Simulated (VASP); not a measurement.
Level of theory: PBE GGA, VASP's PBE PAW potentials (set 64) (plane waves; VASP).

Input for VASP

**KPOINTS**
```
Automatic mesh
0
Gamma
4 4 4
0 0 0
```

### INCAR
```
SIGMA = 0.05
LREAL = Auto   # projection in real space or not
SYSTEM = GaIn7P8
ENCUT = 400   # plane-wave cut-off (eV)
ALGO = Normal   # blocked Davidson
LMAXMIX = 4   # l cut-off of mixed one-centre charges
GGA = PE   # PBE
ISMEAR = 0
PREC = Accurate
LWAVE = .TRUE.
NELM = 100   # most electronic steps
LCHARG = .FALSE.
LASPH = .TRUE.   # aspherical one-centre terms
EDIFF = 1E-6   # SCF stop (eV)
```

POSCAR:
```
GaIn7P8
11.7947220
  0.0000000000   0.4999999891   0.4999999891
  0.4999999891   0.0000000000   0.4999999891
  0.4999999891   0.4999999891   0.0000000000
In P Ga
7 8 1
Direct
  0.9998086399   0.0001913601   0.9998086399
  0.9998086399   0.0001913601   0.5001913601
  1.0000000000   0.5000000000   1.0000000000
  0.9998086399   0.4998086399   0.5001913601
  0.5001913601   0.0001913601   0.9998086399
  0.5001913601   0.4998086399   0.9998086399
  0.5001913601   0.4998086399   0.5001913601
  0.1249267683   0.1252196951   0.1249267683
  0.1408109543   0.1197296819   0.6197296819
  0.1249267683   0.6249267683   0.1249267683
  0.1249267683   0.6249267683   0.6252196951
  0.6197296819   0.1197296819   0.1408109543
  0.6197296819   0.1197296819   0.6197296819
  0.6252196951   0.6249267683   0.1249267683
  0.6197296819   0.6408109543   0.6197296819
  0.5000000000   1.0000000000   0.5000000000
```

POTCAR, in this order: In_d P Ga_d (PBE.64 set). Program: vasp_std.

The resulting files:

**OSZICAR**
```
       N       E                     dE             d eps       ncg     rms          rms(c)
DAV:   1     0.144557562911E+04    0.14456E+04   -0.53409E+04  1384   0.166E+03
DAV:   2     0.185314043493E+03   -0.12603E+04   -0.12255E+04  1392   0.490E+02
DAV:   3    -0.513180371925E+02   -0.23663E+03   -0.22611E+03  1568   0.215E+02
DAV:   4    -0.700475647063E+02   -0.18730E+02   -0.18481E+02  1712   0.589E+01
DAV:   5    -0.708571853577E+02   -0.80962E+00   -0.80656E+00  2048   0.120E+01    0.158E+01
DAV:   6    -0.679018773825E+02    0.29553E+01   -0.67611E+00  1822   0.181E+01    0.873E+00
DAV:   7    -0.677755743102E+02    0.12630E+00   -0.28464E+00  2096   0.514E+00    0.334E+00
DAV:   8    -0.677689254542E+02    0.66489E-02   -0.42716E-01  1838   0.418E+00    0.143E+00
DAV:   9    -0.677686110307E+02    0.31442E-03   -0.86280E-02  1880   0.247E+00    0.632E-01
DAV:  10    -0.677684727853E+02    0.13825E-03   -0.14229E-02  1886   0.907E-01    0.202E-01
DAV:  11    -0.677691514222E+02   -0.67864E-03   -0.32315E-03  1824   0.279E-01    0.152E-01
DAV:  12    -0.677691350045E+02    0.16418E-04   -0.19119E-04  2006   0.819E-02    0.108E-01
DAV:  13    -0.677691850542E+02   -0.50050E-04   -0.37846E-04  1856   0.522E-02    0.894E-02
DAV:  14    -0.677691781581E+02    0.68961E-05   -0.48472E-05  1536   0.320E-02    0.813E-03
DAV:  15    -0.677691796039E+02   -0.14459E-05   -0.57006E-06  1240   0.949E-03    0.917E-03
DAV:  16    -0.677691795604E+02    0.43550E-07   -0.35837E-07   858   0.450E-03
   1 F= -.67769180E+02 E0= -.67769180E+02  d E =-.165299E-11
```

OUTCAR:
```
------------------------ aborting loop because EDIFF is reached ----------------------------------------
  FORCE on cell =-STRESS in cart. coord.  units (eV):
  Direction    XX          YY          ZZ          XY          YZ          ZX
  --------------------------------------------------------------------------------------
  Total        0.3850482      0.3850482      0.3850482     -0.0000000      0.0000000      0.0000000
  in kB        1.5039124      1.5039124      1.5039124     -0.0000000      0.0000000      0.0000000
  external PRESSURE =       1.5039124 kB  Pullay stress =       0.0000000 kB
  volume of cell :      410.21
      direct lattice vectors                 reciprocal lattice vectors
     0.000000000  5.897360872  5.897360872    -0.084783687  0.084783687  0.084783687
     5.897360872  0.000000000  5.897360872     0.084783687 -0.084783687  0.084783687
     5.897360872  5.897360872  0.000000000     0.084783687  0.084783687 -0.084783687
 POSITION                                       TOTAL-FORCE (eV/Angst)
 -----------------------------------------------------------------------------------
      5.89736     11.79246      5.89736         0.000000     -0.015953      0.000000
      2.95094      8.84604      5.89736         0.015953      0.000000      0.000000
      2.94868      0.00000      2.94868        -0.000000      0.000000      0.000000
      5.89736      8.84604      8.84378         0.000000      0.000000     -0.015953
      5.89736      8.84604      2.95094         0.000000      0.000000      0.015953
      8.84378      8.84604      5.89736        -0.015953      0.000000      0.000000
      5.89736      5.89962      5.89736         0.000000      0.015953      0.000000
      1.47520      1.47348      1.47520        -0.001469      0.001469     -0.001469
      4.36086      4.48518      1.53650         0.005054     -0.005054     -0.005054
      4.42216      1.47348      4.42216         0.001469      0.001469      0.001469
      7.37256      4.42388      4.42216        -0.001469     -0.001469      0.001469
      1.53650      4.48518      4.36086        -0.005054     -0.005054      0.005054
      4.36086      7.30954      4.36086         0.005054      0.005054      0.005054
      4.42216      4.42388      7.37256         0.001469     -0.001469     -0.001469
      7.43386      7.30954      7.43386        -0.005054      0.005054     -0.005054
      2.94868      5.89736      2.94868        -0.000000      0.000000     -0.000000
 -----------------------------------------------------------------------------------
    total drift:                                0.000004      0.000004      0.000004
  FREE ENERGIE OF THE ION-ELECTRON SYSTEM (eV)
  ---------------------------------------------------
  free  energy   TOTEN  =       -67.7691795604 eV

  energy  without entropy=      -67.7691795604  energy(sigma->0) =      -67.76917956
```
(Selected blocks of OUTCAR.)

**OUTCAR**
```
 val. band max:        4.6808110710   @ k =   0.0000   0.0000   0.0000

 cond. band min:       5.1394995814   @ k =   0.0000   0.0000   0.0000


 Fermi energy:         4.9079614233

 k-point     1 :       0.0000    0.0000    0.0000
  band No.  band energies     occupation
      1      -9.9057      2.00000
      2      -9.9057      2.00000
      3      -9.9057      2.00000
      4      -9.8317      2.00000
      5      -9.8317      2.00000
      6      -9.5807      2.00000
      7      -9.5807      2.00000
      8      -9.5807      2.00000
      9      -9.5366      2.00000
     10      -9.4820      2.00000
     11      -9.4820      2.00000
     12      -9.4820      2.00000
     13      -9.4159      2.00000
     14      -9.4159      2.00000
     15      -9.4159      2.00000
     16      -9.3961      2.00000
     17      -9.3961      2.00000
     18      -9.3961      2.00000
     19      -9.3830      2.00000
     20      -9.3830      2.00000
     21      -9.3486      2.00000
     22      -9.3462      2.00000
     23      -9.3462      2.00000
     24      -9.3462      2.00000
     25      -9.3344      2.00000
     26      -9.3344      2.00000
     27      -9.3344      2.00000
     28      -9.3185      2.00000
     29      -9.3185      2.00000
     30      -9.2915      2.00000
     31      -9.2915      2.00000
     32      -9.2896      2.00000
     33      -9.2896      2.00000
     34      -9.2896      2.00000
     35      -9.2754      2.00000
     36      -9.2754      2.00000
     37      -9.2754      2.00000
     38      -9.2551      2.00000
     39      -9.2453      2.00000
     40      -9.2453      2.00000
     41      -6.6629      2.00000
     42      -5.0878      2.00000
     43      -5.0219      2.00000
     44      -5.0219      2.00000
     45      -5.0219      2.00000
     46      -4.3986      2.00000
     47      -4.3986      2.00000
     48      -4.3986      2.00000
     49      -1.4109      2.00000
     50      -0.8866      2.00000
     51      -0.8866      2.00000
...
```

Unless said otherwise, spin-orbit coupling is left out, though it shifts the bands of the heavy elements here.
